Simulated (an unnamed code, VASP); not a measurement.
## KLuSe2 (CuAu-ordered zincblende type (invented)) in two plane-wave programs

One calculation is typed for both programs; each brings its own data sets. How far apart do they land? The cell is generated by rule, not measured, and may not be a known phase. The cell is taken from a series of runs on this material, whose earlier steps may have relaxed, scaled, displaced or heated it; both programs get it as it stands.

Main program and level: unnamed code; plane waves, with VASP 6.6.1 beside it; PBEsol.

## Step 1: The starting structure

Symmetry: P-4m2, No. 115, tetragonal system. The conventional cell has a = 4.346 Å, b = 4.346 Å, c = 7.656 Å, α = 90.00°, β = 90.00°, γ = 90.00°. Nearest to K lie 4 Se at 3.16 Å. Nearest to Lu lie 4 Se at 2.66 Å. Nearest to Se lie 2 Lu at 2.66 Å and 2 K at 3.16 Å. Farther neighbours and most contacts between anions are not listed.

## Step 2: unnamed code: relaxation of cell and atoms, PBEsol, pair 1

The unnamed code runs on its default PAW (the set named soft_2) files.

The relaxed volume is the usual yardstick between codes: in a stiff, nearly cubic crystal its relative difference is about their pressure difference at one cell divided by the bulk modulus.

Input file input.yaml:

```yaml
crystal:
  lattice:
    - [4.3464520055, 0.0, 0.0]
    - [0.0, 4.3464520055, 0.0]
    - [0.0, 0.0, 7.6557219579]
  atoms:
    - { symbol: K, position: [0.0, 0.0, 0.0] }
    - { symbol: Lu, position: [0.5, 0.5, 0.5] }
    - { symbol: Se, position: [0.0, 0.5, 0.3005282502] }
    - { symbol: Se, position: [0.5, 0.0, 0.6994717498] }
kpoints:
  mp_grid: { grid: [6, 6, 4] }
hamiltonian:
  xc: pbesol
scf:
  occupations: { method: gaussian, width: 0.02 }
output:
  forces: true
  stress: true
  eigenvalues: true
relax:
  adjacent_minimum: "off"
  f_tol: 0.005
  max_steps: 80
  cell: { stress_tol: 0.05 }
```

Run with:

```bash
> dft run input.yaml --threads 2 --pin off --max-ram 5120MiB --backend cpu --events-out ev --progress --plain --runs-dir out
```

Numbers of over 12 decimals in the logs are rounded to 6 here.

Log:

```text
Engine: dft, x86_64-unknown-linux-gnu
Pseudopotentials: kind: paw
Pseudopotential: K, paw, valence charge 9, recommended cutoff 420 eV (normal), K.paw
Pseudopotential: Lu, paw, valence charge 25, recommended cutoff 420 eV (normal), Lu.paw
Pseudopotential: Se, paw, valence charge 16, recommended cutoff 420 eV (normal), Se.paw
Functional definition: PBEsol
  exchange = pbesol_x
  correlation = pbesol_c
Crystal: 4 atoms, lattice volume = 144.629 Å³
Basis set: ecut = 420 eV, 2841 PW (Γ), exchange–correlation on 60×60×108 points (8 copies of the dense FFT grid, shifted against one another)
Bands: 40, of which v1, the nominal top of the filled ones, is band 33 counted from 1 (32 counted from 0)
Symmetry: 8 space group operations
Space group: P-4m2 (ITA 115), of the structure as read, at distance tolerance 5.2e-5 Å
k-points: 30 of 144 (time reversal used)
Non-local potential: K, projectors of the file, l = 0: 3, l = 1: 2, l = 2: 2
Non-local potential: Lu, projectors of the file, l = 0: 3, l = 1: 2, l = 2: 2, l = 3: 3
Non-local potential: Se, projectors of the file, l = 0: 2, l = 1: 2, l = 2: 3, l = 3: 1
PAW form: soft (Blöchl's): semilocal exchange-correlation on the pseudo side does not see the compensation charge
PAW frozen core: K, regenerated for the run's functional, and the local potential with it (the file was generated under x = pbe(κ = 0.804, μ = 0.219515), c = pbe(β = 0.066725))
PAW frozen core: Lu, regenerated for the run's functional, and the local potential with it (the file was generated under x = pbe(κ = 0.804, μ = 0.219515), c = pbe(β = 0.066725))
PAW frozen core: Se, regenerated for the run's functional, and the local potential with it (the file was generated under x = pbe(κ = 0.804, μ = 0.219515), c = pbe(β = 0.066725))
PAW one-centre angular grid: K, 110 points (default); XC on 64 Gauss nodes
PAW one-centre angular grid: Lu, 590 points (default); XC on 64 Gauss nodes
PAW one-centre angular grid: Se, 590 points (default); XC on 64 Gauss nodes
Initial density: superposition of atomic densities (neutral atoms: chi_scale 0, normalization atom), corrected by the library's trained network
Initial wavefunctions: pseudopotential atomic-orbital guess
Functional: x = pbesol(κ = 0.804, μ = 0.123457), c = pbesol(β = 0.046)
SCF iter   1: F=—  HF=-26981.526822 eV  |F-HF|=—  |Δ(HF+E_count)|=         —  Δρ=2.49e-3  dr2=1.58e-2  ethr=1.77e-3  ⟨swp⟩=8.7  Hψ=5714  notcnv=0  defer=1
preconditioner: auto → Resta (q_TF=auto, 2.394 Å⁻¹)  ε∞=4.5  [insulator: Δε(μ)=2.410 eV  Ē_g=9.902 eV  σ=0.020 eV  W_gap=1.00  n_scr=36 (ndim 8)  ℏωp=18.5 eV  f_vac=0.257  D(μ)=0.00/eV (n_scr^D=0)  ε∞_Penn≈4.5]
SCF iter   2: F=—  HF=-26981.522361 eV  |F-HF|=—  |Δ(HF+E_count)|=   4.46e-3  Δρ=1.21e-3  dr2=3.21e-3  ethr=2.39e-5  ⟨swp⟩=3.0  Hψ=2694  notcnv=0  defer=67
SCF iter   3: F=—  HF=-26981.522371 eV  |F-HF|=—  |Δ(HF+E_count)|=   9.28e-6  Δρ=5.31e-4  dr2=4.57e-4  ethr=4.86e-6  ⟨swp⟩=2.1  Hψ=1818  notcnv=0  defer=67
SCF iter   4: F=—  HF=-26981.522408 eV  |F-HF|=—  |Δ(HF+E_count)|=   3.71e-5  Δρ=3.33e-4  dr2=1.71e-4  ethr=6.93e-7  ⟨swp⟩=3.0  Hψ=2332  notcnv=0  defer=67
SCF iter   5: F=—  HF=-26981.522391 eV  |F-HF|=—  |Δ(HF+E_count)|=   1.62e-5  Δρ=1.14e-4  dr2=3.31e-5  ethr=2.60e-7  ⟨swp⟩=2.0  Hψ=2123  notcnv=0  defer=67
SCF iter   6: F=—  HF=-26981.522417 eV  |F-HF|=—  |Δ(HF+E_count)|=   2.54e-5  Δρ=4.98e-5  dr2=4.24e-6  ethr=5.02e-8  ⟨swp⟩=2.0  Hψ=2120  notcnv=0  defer=67
SCF iter   7: F=—  HF=-26981.522423 eV  |F-HF|=—  |Δ(HF+E_count)|=   6.22e-6  Δρ=1.53e-5  dr2=5.72e-7  ethr=6.43e-9  ⟨swp⟩=2.3  Hψ=2199  notcnv=0  defer=67
SCF iter   8: F=-26981.522425 eV  HF=-26981.522425 eV  |F-HF|=1.31e-7  |Δ(HF+E_count)|=   1.75e-6  Δρ=5.49e-6  dr2=4.95e-8  ethr=1.52e-10  ⟨swp⟩=11.1  Hψ=8275  notcnv=0
SCF 1 converged in 8 iterations: F = -26981.522425 eV  dr2 = 4.95e-8
  greatest PAW one-centre occupation: 1.000 electrons in one spin orbital (limit 2), on the Se atom at site 3 (counted from 0), in its partial waves of l = 2
relax step   1: F+E_penalty+E_count = -26981.52242485 eV  Δ(F+E_penalty+E_count) = +0.000e0 eV  max|allowed force component| = 1.204e-2 eV/Å  Δτ_max = 0.0000 Å  P = +0.022 GPa  Ω = 144.629 Å³  (8 SCF iters, dr2 threshold 1.00e-7 eV, accepted)
[...]
relax step   2: F+E_penalty+E_count = -26981.52248941 eV  Δ(F+E_penalty+E_count) = -6.456e-5 eV  max|allowed force component| = 1.802e-3 eV/Å  Δτ_max = 0.0022 Å  P = +0.024 GPa  Ω = 144.714 Å³  energy of the carried Pulay correction = -8.985e-6 eV  (6 SCF iters, dr2 threshold 1.11e-8 eV, accepted)
[...]
relax step   3: F+E_penalty+E_count = -26981.52249906 eV  Δ(F+E_penalty+E_count) = -9.647e-6 eV  max|allowed force component| = 1.804e-3 eV/Å  Δτ_max = 0.0000 Å  P = +0.024 GPa  Ω = 144.714 Å³  stress off target by 4.79e-2 GPa  SCF on the basis re-selected at this cell (its energy is not comparable with the rows above)  (6 SCF iters)
basis re-selected at this cell: Δ(F+E_penalty+E_count) = -9.647e-6 eV, ΔP = +0.000 GPa vs the last step (what re-selecting the basis moved, of the pressure what is left beyond the Pulay correction that the steps carried, after the strain that the cell walked since its last selection, with what the two solves' SCF thresholds leave and, on support functions, any second-order correction that the steps lacked; it is no m [...]
SCF converged after 6 iterations
Free energy (F): -26981.522499 eV
Harris-Foulkes:  -26981.522499 eV  (|F-HF|=3.64e-12)
Internal energy: -26981.522499 eV  (E = F + TS)
E sigma→0 (E₀):  -26981.522499 eV
Fermi energy:    5.658003 eV
--- Per-component energies (eV) ---
  E_band       = -1128.244521
  E_kinetic    = 911.816212
  E_local      = -16166.550583  (includes V_loc(G=0)·N_el)
  E_nonlocal   = -590.817836
  E_hartree    = 7288.990399
  E_xc         = -557.621810
  E_vxc        = -618.597694  (∫ρ·V_xc dr)
  E_paw        = -11751.776403  (= ΣΔE_a)
  E_vpaw       = 757.925684  (= ΣTr[D̂ρ^β])
  E_aug_tail   = -0.001158  (compensation charges beyond the density's cutoff)
  E_ewald      = -6118.878274
  E_core_change = 3.316954  (= ΣΔE_core)
  E_smearing   = -0.000000  (= −TS)
  E_closure    = 0.000000  (closes the sum)
  Σ components = -26981.522499   (vs F -26981.522499, Δ=0.00e0)
--- Forces (eV/Å), atoms counted from 1 ---
  atom   1  K      0.00000000     0.00000000     0.00000000
  atom   2  Lu     0.00000000     0.00000000    -0.00000000
  atom   3  Se    -0.00000000    -0.00000000    -0.00180369
  atom   4  Se    -0.00000000    -0.00000000     0.00180369
  max |Σ_I F_I| component: 2.71e-16 eV/Å
--- Stress (GPa, compression-positive) ---
        0.011585       0.000000       0.000000
        0.000000       0.011585       0.000000
        0.000000       0.000000       0.047920
  P = ⅓ Tr σ = 0.0237 GPa (0.237 kbar)
--- Band table (eV; the first three rows and the last of 30) ---
  k-point 0: bands = [... 29 lower, 3.2340, 3.2340, 4.4314, 4.4314, 6.8845, 7.9497, 8.0349, 8.8683, ... 3 higher]
  k-point 1: bands = [... 29 lower, 3.2400, 3.2400, 4.4193, 4.4193, 7.1284, 8.0167, 8.1974, 8.8705, ... 3 higher]
  k-point 2: bands = [... 29 lower, 3.2461, 3.2461, 4.4071, 4.4071, 7.3962, 8.0054, 8.6784, 8.8727, ... 3 higher]
  k-point 29: bands = [... 29 lower, 3.0989, 3.7627, 3.7627, 3.8176, 7.2127, 7.2127, 8.6200, 8.8238, ... 3 higher]
--- Relaxed structure (2 steps of the walk, 2 accepted, 1 SCFs on fresh bases) ---
  F+E_penalty+E_count = -26981.52249906 eV   max|allowed force component| = 1.804e-3 eV/Å   (the final SCF, on the basis selected at the relaxed cell)
  cell:  # Å, volume = 144.7144 Å³
    - [4.345492, 0.0, 0]
    - [0.0, 4.345492, 0.0]
    - [0, 0.0, 7.663614]
  atoms:
    - { symbol: K, position: [0, 0.0, 0] }
    - { symbol: Lu, position: [0.5, 0.5, 0.5] }
    - { symbol: Se, position: [0, 0.5, 0.300816] }
    - { symbol: Se, position: [0.5, 0.0, 0.699184] }
```

Wall time 15 s (2 threads of Intel Xeon 6975P-C (Granite Rapids), shared host); peak memory 0.55 GiB.

## Step 3: VASP: relaxation of cell and atoms, PBEsol, pair 1

The same cell, functional, mesh and smearing now go to VASP, with its own data sets.

Lines of VASP's logs that name or quote its potential files are left out.

Input file INCAR:

```
SYSTEM = KLuSe2
PREC = Accurate
ENCUT = 500
EDIFF = 1E-07
NELM = 120
ISMEAR = 0
SIGMA = 0.02
LREAL = .FALSE.
ALGO = Normal
GGA = PS
NBANDS = 21
LORBIT = 11
LWAVE = .FALSE.
LCHARG = .FALSE.
ISIF = 3
IBRION = 2
NSW = 80
EDIFFG = -0.005
LASPH = .TRUE.
GGA_COMPAT = .FALSE.
NELMIN = 4
EFERMI = MIDGAP
KPAR = 2
```

Input file POSCAR:

```
KLuSe2
1.0
    4.3464520000      0.0000000000      0.0000000000
    0.0000000000      4.3464520000      0.0000000000
    0.0000000000      0.0000000000      7.6557220000
K Lu Se
1 1 2
Direct
    0.0000000000      0.0000000000      0.0000000000
    0.5000000000      0.5000000000      0.5000000000
    0.0000000000      0.5000000000      0.3005282846
    0.5000000000      0.0000000000      0.6994717154
```

Input file KPOINTS:

```
Automatic mesh
0
Gamma
6 6 4
0 0 0
```

Potentials, in the order of the species: K_sv, Lu_3 and Se (PBE family, release 64).

Run with:

```bash
> mpirun -np 2 vasp_std
```

Log:

```text
[banner, memory and clock lines left out]
running    2 mpi-ranks, on    1 nodes
 distrk:  each k-point on    1 cores,    2 groups
 distr:  one band on    1 cores,    1 groups

 POSCAR found type information on POSCAR K LuSe
 POSCAR found :  3 types and       4 ions
|                                                                             |
|               ----> ADVICE to this user running VASP <----                  |
|                                                                             |
|     You enforced a specific xc type in the INCAR file but a different       |
|     [... a line on the potential file left out ...]
|     I HOPE YOU KNOW WHAT YOU ARE DOING!                                     |
|                                                                             |

 LDA part: xc-table for (Slater+PW92), standard interpolation
 POSCAR, INCAR and KPOINTS ok, starting setup
 FFT: planning ... GRIDC
 FFT: planning ... GRID_SOFT
 FFT: planning ... GRID
 WAVECAR not read
 entering main loop
       N       E                     dE             d eps       ncg     rms          rms(c)
DAV:   1     0.184319940780E+03    0.18432E+03   -0.12660E+04  1890   0.129E+03
DAV:   2    -0.446001416428E+01   -0.18878E+03   -0.17989E+03  2112   0.424E+02
DAV:   3    -0.198889445548E+02   -0.15429E+02   -0.15293E+02  2082   0.929E+01
DAV:   4    -0.204287529210E+02   -0.53981E+00   -0.53854E+00  2100   0.129E+01
DAV:   5    -0.204656727299E+02   -0.36920E-01   -0.36902E-01  1808   0.298E+00    0.215E+01
DAV:   6    -0.194718281932E+02    0.99384E+00   -0.21779E+00  2128   0.124E+01    0.142E+01
DAV:   7    -0.194122298446E+02    0.59598E-01   -0.13261E+00  1846   0.870E+00    0.176E+00
DAV:   8    -0.193893260277E+02    0.22904E-01   -0.24607E-01  2088   0.445E+00    0.423E-01
DAV:   9    -0.193929582191E+02   -0.36322E-02   -0.13181E-02  1880   0.700E-01    0.220E-01
DAV:  10    -0.193945928646E+02   -0.16346E-02   -0.17766E-03  2065   0.242E-01    0.115E-01
DAV:  11    -0.193956909143E+02   -0.10980E-02   -0.11646E-03  1499   0.175E-01    0.489E-02
DAV:  12    -0.193958066914E+02   -0.11578E-03   -0.20312E-04  2189   0.730E-02    0.368E-02
DAV:  13    -0.193958273276E+02   -0.20636E-04   -0.29591E-05  1611   0.342E-02    0.104E-02
DAV:  14    -0.193958278112E+02   -0.48364E-06   -0.31760E-06  1939   0.116E-02    0.311E-03
DAV:  15    -0.193958281881E+02   -0.37687E-06   -0.28300E-06  1782   0.925E-03    0.230E-03
DAV:  16    -0.193958283008E+02   -0.11275E-06   -0.24356E-07  1493   0.324E-03    0.107E-03
DAV:  17    -0.193958283196E+02   -0.18729E-07   -0.19340E-08   964   0.307E-03
   1 F= -.19395828E+02 E0= -.19395828E+02  d E =-.193958E+02
[...]
2 F= -.19396008E+02 E0= -.19396008E+02  d E =-.179386E-03
[...]
3 F= -.19396110E+02 E0= -.19396110E+02  d E =-.281831E-03
 curvature:  -1.24 expect dE=-0.160E-03 dE for cont linesearch -0.144E-05
 trial: gam= 0.50624 g(F)=  0.456E-06 g(S)=  0.128E-03 ort = 0.161E-04 (trialstep = 0.127E+01)
 search vector abs. value=  0.202E-03
 bond charge predicted
       N       E                     dE             d eps       ncg     rms          rms(c)
DAV:   1    -0.193970027324E+02   -0.89263E-03   -0.29791E-02  1619   0.245E+00    0.202E-01
DAV:   2    -0.193964397196E+02    0.56301E-03   -0.22884E-03  2220   0.457E-01    0.844E-02
DAV:   3    -0.193962170391E+02    0.22268E-03   -0.35247E-04  1982   0.205E-01    0.570E-02
DAV:   4    -0.193961932275E+02    0.23812E-04   -0.11997E-04  2466   0.116E-01    0.319E-02
DAV:   5    -0.193961923229E+02    0.90457E-06   -0.90508E-06  2094   0.316E-02    0.634E-03
DAV:   6    -0.193961916632E+02    0.65966E-06   -0.41348E-06  2177   0.216E-02    0.284E-03
DAV:   7    -0.193961916574E+02    0.58317E-08   -0.12999E-06  1638   0.515E-03    0.121E-03
DAV:   8    -0.193961915864E+02    0.70951E-07   -0.54767E-08  1173   0.175E-03
   4 F= -.19396192E+02 E0= -.19396192E+02  d E =-.814355E-04
 trial-energy change:   -0.000081  1 .order   -0.000082   -0.000174    0.000011
 step:   1.1957(harm=  1.1957)  dis= 0.00136  next Energy=   -19.396192 (dE=-0.819E-04)
 reached required accuracy - stopping structural energy minimisation
```

OUTCAR, selected parts (step 3):

```text
ion  position               nearest neighbor table
   1  0.000  0.000  0.000-   3 3.16   4 3.16   3 3.16   4 3.16
   2  0.500  0.500  0.500-   3 2.66   4 2.66   4 2.66   3 2.66
   3  0.000  0.500  0.301-   2 2.66   2 2.66   1 3.16   1 3.16
   4  0.500  0.000  0.699-   2 2.66   2 2.66   1 3.16   1 3.16

  LATTYP: Found a simple tetragonal cell.
 ALAT       =     4.3464520000
 C/A-ratio  =     1.7613727242

 Subroutine GETGRP returns: Found  8 space group operations
 (whereof  8 operations were pure point group operations)

The static configuration has the point symmetry D_2d.

 Found     30 irreducible k-points:

   k-points           NKPTS =     30   k-points in BZ     NKDIM =     30   number of bands    NBANDS=     21

   dimension x,y,z NGX =    32 NGY =   32 NGZ =   56
   dimension x,y,z NGXF=    64 NGYF=   64 NGZF=  112

   ENCUT  =  500.0 eV  36.75 Ry    6.06 a.u.   7.92  7.92 13.96*2*pi/ulx,y,z

   NELECT =      30.0000    total number of electrons

 k-points in reciprocal lattice and weights: Automatic mesh
   0.00000000  0.00000000  0.00000000       0.007
   0.16666667  0.00000000  0.00000000       0.028
   0.33333333  0.00000000  0.00000000       0.028
   0.50000000  0.00000000  0.00000000       0.014
   0.16666667  0.16666667  0.00000000       0.028
   0.33333333  0.16666667  0.00000000       0.056
   0.50000000  0.16666667  0.00000000       0.028
   0.33333333  0.33333333  0.00000000       0.028
   0.50000000  0.33333333  0.00000000       0.028
[...]
0.50000000  0.33333333  0.50000000       0.028
   0.50000000  0.50000000  0.50000000       0.007

 average (electrostatic) potential at core
       1 -36.5326       2 -34.4644       3 -56.3437       4 -56.3437

 E-fermi :   0.9165

 k-point     1 :       0.0000    0.0000    0.0000
  band No.  band energies     occupation
    ...
     11      -1.5461      2.00000
     12      -1.5125      2.00000
     13      -1.5125      2.00000
     14      -0.3028      2.00000
     15      -0.3028      2.00000
     16       2.1357      0.00000
     17       3.2335      0.00000
     18       3.3078      0.00000
     19       4.1605      0.00000
     20       5.2921      0.00000
    ...

 k-point     2 :       0.1667    0.0000    0.0000
  band No.  band energies     occupation
    ...
     11      -1.7846      2.00000
     12      -1.4856      2.00000
     13      -1.4778      2.00000
     14      -0.6996      2.00000
     15      -0.3243      2.00000
     16       2.6904      0.00000
     17       3.3200      0.00000
     18       3.4639      0.00000
     19       4.1144      0.00000
     20       5.3715      0.00000
    ...

 k-point     3 :       0.3333    0.0000    0.0000
  band No.  band energies     occupation
    ...
     11      -1.8257      2.00000
     12      -1.5506      2.00000
     13      -1.4063      2.00000
     14      -1.1514      2.00000
     15      -0.3695      2.00000
     16       3.3042      0.00000
     17       3.8075      0.00000
     18       3.9704      0.00000
     19       4.1075      0.00000
     20       5.2855      0.00000
    ...

  Total       -0.0103120     -0.0103120     -0.0086008      0.0000000      0.0000000      0.0000000
  in kB       -0.1140158     -0.1140158     -0.0950962      0.0000000      0.0000000      0.0000000
  external PRESSURE =      -0.1077093 kB  Pullay stress =       0.0000000 kB

  energy-cutoff  :      500.00
  volume of cell :      144.91
      direct lattice vectors                 reciprocal lattice vectors
     4.344386148  0.000000000  0.000000000     0.230182117  0.000000000  0.000000000
     0.000000000  4.344386148  0.000000000     0.000000000  0.230182117  0.000000000
     0.000000000  0.000000000  7.677715956    -0.000000000  0.000000000  0.130247069

 POSITION                                       TOTAL-FORCE (eV/Angst)
 -----------------------------------------------------------------------------------
      0.00000      4.34439      7.67772         0.000000      0.000000      0.000000
      2.17219      2.17219      3.83886         0.000000     -0.000000      0.000000
      0.00000      2.17219      2.31359         0.000000      0.000000      0.004250
      2.17219      4.34439      5.36412         0.000000      0.000000     -0.004250
 -----------------------------------------------------------------------------------
    total drift:                                0.000000      0.000000      0.000000

  FREE ENERGIE OF THE ION-ELECTRON SYSTEM (eV)
  ---------------------------------------------------
  free  energy   TOTEN  =       -19.3961915864 eV

  energy  without entropy=      -19.3961915864  energy(sigma->0) =      -19.39619159

 reached required accuracy - stopping structural energy minimisation

 total charge
# of ion       s       p       d       tot
------------------------------------------
    1        1.962   5.568   0.033   7.562
    2        0.402   6.549   1.000   7.951
    3        1.437   2.481   0.007   3.925
    4        1.437   2.481   0.007   3.925
--------------------------------------------------
tot          5.238  17.079   1.046  23.362

[... 3 further parts left out ...]
```

CONTCAR:

```
KLuSe2
   1.00000000000000
     4.3443861477286196    0.0000000000000000    0.0000000000000000
     0.0000000000000000    4.3443861477286196    0.0000000000000000
     0.0000000000000000    0.0000000000000000    7.6777159558099664
  K               Lu              Se
     1     1     2
Direct
     0.0000000000000000    1.0000000000000000    1.0000000000000000
     0.5000000000000000    0.5000000000000000    0.5000000000000000
     0.0000000000000000    0.5000000000000000    0.3013389416506521
     0.5000000000000000    1.0000000000000000    0.6986610583493480
```

The data set Lu_3 holds the 4f electrons frozen in the core, so no f bands or f moments appear.

## Step 4: Side by side

Known differences besides the potentials themselves: the data sets hold 66 valence electrons in the unnamed code (on its default PAW (the set named soft_2) files) and 30 in VASP; the cutoff is 420 eV in the unnamed code and 500 eV in VASP; the unnamed code makes its cores anew for this functional, VASP keeps those of its PBE data sets; the unnamed code adds a Pulay correction to the stress that steers its cell, VASP none. Total energies have different zeros and are not compared.

Compared:

```
                                         quantity  unnamed   VASP  difference
                                      volume (Å³)  144.71  144.91     -0.13 %
edge a after relaxation, in the typed setting (Å)   4.346   4.344     +0.03 %
edge c after relaxation, in the typed setting (Å)   7.664   7.678     -0.18 %
```

(Part 1 of 2 ends here.)

[Lines on the potential files, build, host, timing and source positions are cut from VASP's logs without a mark.]

[Logs are printed without paths, hosts, clocks, repeated set-up lines and the standing remarks that a program may print on its own settings, such as how far it seeks lower states.]

[Hosts, paths, dates, database ids (printed as entryN), source tags and the programs' standing remarks are cut or masked in the printed files.]

[VASP runs that did not converge can be left out without a line of their own.]
